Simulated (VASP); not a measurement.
# NaCr (Pm-3m) in VASP: notebook, part 2 of 2

VASP 6.6.1. Earlier steps stand in the parts before.

### 4 Phonons, r2SCAN, collinear spin, ferromagnetic start

File POSCAR:

```
NaCr
1.0
    3.2638326300      0.0000000000      0.0000000000
    0.0000000000      3.2638326300      0.0000000000
    0.0000000000      0.0000000000      3.2638326300
Na Cr
1 1
Direct
    0.5000000000      0.5000000000      0.5000000000
    0.0000000000      0.0000000000      0.0000000000
```

File INCAR.step1:

```
PREC = Accurate ; ENCUT = 600
EDIFF = 1E-8 ; ISMEAR = 1
SIGMA = 0.1 ; LREAL = F
LASPH = T ; NELM = 120
ALGO = Normal ; ISIF = 3
LWAVE = F ; LCHARG = F
ISPIN = 2 ; MAGMOM = 0 3
LORBIT = 11 ; LMAXMIX = 4
METAGGA = R2SCAN ; LMIXTAU = T
IBRION = 2 ; NSW = 40
EDIFFG = -0.002
```

File INCAR.step2:

```
PREC = Accurate ; ENCUT = 600
EDIFF = 1E-8 ; ISMEAR = 1
SIGMA = 0.1 ; LREAL = F
LASPH = T ; NELM = 120
ALGO = Normal ; ISIF = 2
LWAVE = F ; LCHARG = F
ISPIN = 2 ; MAGMOM = 0 3
LORBIT = 11 ; LMAXMIX = 4
METAGGA = R2SCAN ; LMIXTAU = T
IBRION = 6 ; NFREE = 2
POTIM = 0.015 ; NSW = 1
```

File KPOINTS:

```
Automatic mesh
0
Gamma
  6 6 6
```

Potentials or basis: VASP PAW PBE potentials, release 64 (Na_pv, Cr_pv).

Launch:

```sh
> cat potpaw_PBE.64/Na_pv/POTCAR potpaw_PBE.64/Cr_pv/POTCAR > POTCAR
> cp INCAR.step1 INCAR
> mpirun -np 1 vasp_std > vasp.out
> cp CONTCAR POSCAR
> cp INCAR.step2 INCAR
> mpirun -np 1 vasp_std > vasp.out
```

OUTCAR:

```text
PREC = Accurate
   ENCUT = 600
   EDIFF = 1E-8
   ISMEAR = 1
   LREAL = F
   LASPH = T
   NELM = 120
   ISIF = 2
   ISPIN = 2
   LORBIT = 11
   METAGGA = R2SCAN
   IBRION = 6
   NFREE = 2
   POTIM = 0.015
   NSW = 1

 ion  position               nearest neighbor table
   1  0.500  0.500  0.500-
   2  0.000  0.000  0.000-

  LATTYP: Found a simple cubic cell.
 ALAT       =     3.7095666930
[... 1273 lines left out ...]
  y     0.00000     0.00000     0.00000     0.00000     0.00000     0.00000
  z     0.00000     0.00000     0.00000     0.00000     0.00000     0.00000

 Eigenvectors and eigenvalues of the dynamical matrix
 ----------------------------------------------------

   1 f  =    4.322376 THz    27.158291 2PiTHz  144.178954 cm-1    17.875904 meV
             X         Y         Z           dx          dy          dz
      1.854783  1.854783  1.854783     0.818889   -0.000000    0.000000
      0.000000  0.000000  0.000000    -0.573951   -0.000000    0.000000
[... 21 lines left out ...]
   6 f/i=    0.105983 THz     0.665908 2PiTHz    3.535197 cm-1     0.438308 meV
             X         Y         Z           dx          dy          dz
      1.854783  1.854783  1.854783     0.385350    0.338777    0.257208
      0.000000  0.000000  0.000000     0.549801    0.483352    0.366973

 ELASTIC MODULI CONTR FROM IONIC RELAXATION (kBar)
 Direction    XX          YY          ZZ          XY          YZ          ZX
 --------------------------------------------------------------------------------
 XX           0.0000      0.0000      0.0000      0.0000      0.0000      0.0000
 YY           0.0000      0.0000      0.0000      0.0000      0.0000      0.0000
 ZZ           0.0000      0.0000      0.0000      0.0000      0.0000      0.0000
 XY           0.0000      0.0000      0.0000      0.0000      0.0000      0.0000
 YZ           0.0000      0.0000      0.0000      0.0000      0.0000      0.0000
 ZX           0.0000      0.0000      0.0000      0.0000      0.0000      0.0000
 --------------------------------------------------------------------------------

 total charge

# of ion       s       p       d       tot
------------------------------------------
    1        0.096   5.989   0.000   6.085
    2        0.356   6.063   4.162  10.580
--------------------------------------------------
tot          0.452  12.052   4.162  16.665

 magnetization (x)

# of ion       s       p       d       tot
------------------------------------------
    1       -0.006   0.011   0.000   0.005
    2        0.120   0.035   4.122   4.276
--------------------------------------------------
tot          0.114   0.046   4.122   4.282
```

OSZICAR.step1:

```text
N       E                     dE             d eps       ncg     rms          rms(c)
DAV:   1     0.178236592089E+03    0.17824E+03   -0.12045E+04  1200   0.170E+03
DAV:   2    -0.127408350111E+02   -0.19098E+03   -0.18703E+03  1214   0.445E+02
[... 140 lines left out ...]
DAV:  11    -0.169049507927E+02    0.17917E-06   -0.46869E-10   600   0.191E-04    0.125E-05
DAV:  12    -0.169049508169E+02   -0.24208E-07   -0.58071E-11   600   0.598E-05    0.104E-05
DAV:  13    -0.169049508794E+02   -0.62535E-07   -0.28019E-11   600   0.438E-05    0.145E-05
DAV:  14    -0.169049508966E+02   -0.17195E-07   -0.10294E-11   600   0.242E-05    0.762E-06
DAV:  15    -0.169049508818E+02    0.14797E-07   -0.75694E-12   600   0.118E-05    0.120E-06
DAV:  16    -0.169049508838E+02   -0.19477E-08   -0.42308E-12   600   0.577E-06
   6 F= -.16904951E+02 E0= -.16905665E+02  d E =-.321575E-05  mag=     5.0995
```

Wall time 35 min (1 thread of Intel Xeon Platinum 8259CL at 2.50GHz (Skylake/Cascade Lake), shared host); peak memory 0.28 GiB.

What came out:

```
Relaxed volume                                          : 25.52 Å³/atom
Relaxed cell                                            : a = 3.710 Å, b = 3.710 Å, c = 3.710 Å, α = 90.00°, β = 90.00°, γ = 90.00°
Space group after relaxing (to 0.05 Å)                  : Pm-3m (No. 221)
Net moment                                              : 5.10 μB per cell
Site moments                                            : Na +0.01; Cr +4.28 μB
Valence electrons inside the program's atomic spheres   : Na 6.08; Cr 10.58
Highest phonon frequency at Γ, LO-TO splitting left out : 144 cm⁻¹
```

Step by step:
```
step  energy change (eV)  largest force (eV/Å)  pressure (GPa)  volume (Å³)
   1              0.0000                0.0000           15.62        34.77
   2             -0.5029                0.0000            3.92        44.01
   3             -0.5776                0.0000            0.96        48.83
   4             -0.5835                0.0000            0.14        50.70
   5             -0.5836                0.0000           -0.01        51.06
   6             -0.5836                0.0000           -0.01        51.05
```

Final structure:
```
Na Cr
1.0
     3.70957    0.00000    0.00000
     0.00000    3.70957    0.00000
     0.00000    0.00000    3.70957
Na Cr
1 1
Direct
  0.50000 0.50000 0.50000
  0.00000 0.00000 0.00000
```

Phonon frequencies in cm⁻¹ (negative: imaginary):
```csv
q point,frequencies
"(0.000, 0.000, 0.000)",-4 -4 -4 144 144 144
```

Caveat: the volume moved by over 15 % at a fixed basis, so the end points are rough; the PAW data sets were made with another functional, which shifts forces and pressure a little.

### 5 The runs side by side

```csv
task,level,U,cell,k mesh,cutoff (eV),smearing,other keys,gap on the mesh (eV),pressure (GPa),moment (μB)
electron localisation function,r2SCAN+D3(BJ)+U,Cr d U = 4 eV,as given,8 × 8 × 8,450,fermi-dirac 0.02 eV,ENCUT = 450; AMIX = 0.2; BMIX = 0.0001; AMIX_MAG = 0.8; …,none,17.7,5.10
single point,PBEsol+U,Cr d U = 6.2 eV,as given,8 × 8 × 8,520,gaussian 0.1 eV,-,none,17.3,5.13
phonons,r2SCAN,-,relaxed,6 × 6 × 6,600,methfessel-paxton 0.1 eV,-,-,-,5.10
```

Alike in all rows: potentials or basis VASP PAW PBE potentials, release 64 (Na_pv, Cr_pv); spin collinear, ferromagnetic start.

Caveats: the PAW data sets were made with another functional, which shifts forces and pressure a little; the U is typed as a test and isn't derived for this compound (some runs); pairwise dispersion overbinds metals, which lowers pressure and volume (some runs); the volume moved by over 15 % at a fixed basis, so the end points are rough (some runs).

Total energies depend on the potentials used, so only differences within one code and one set of settings carry meaning.
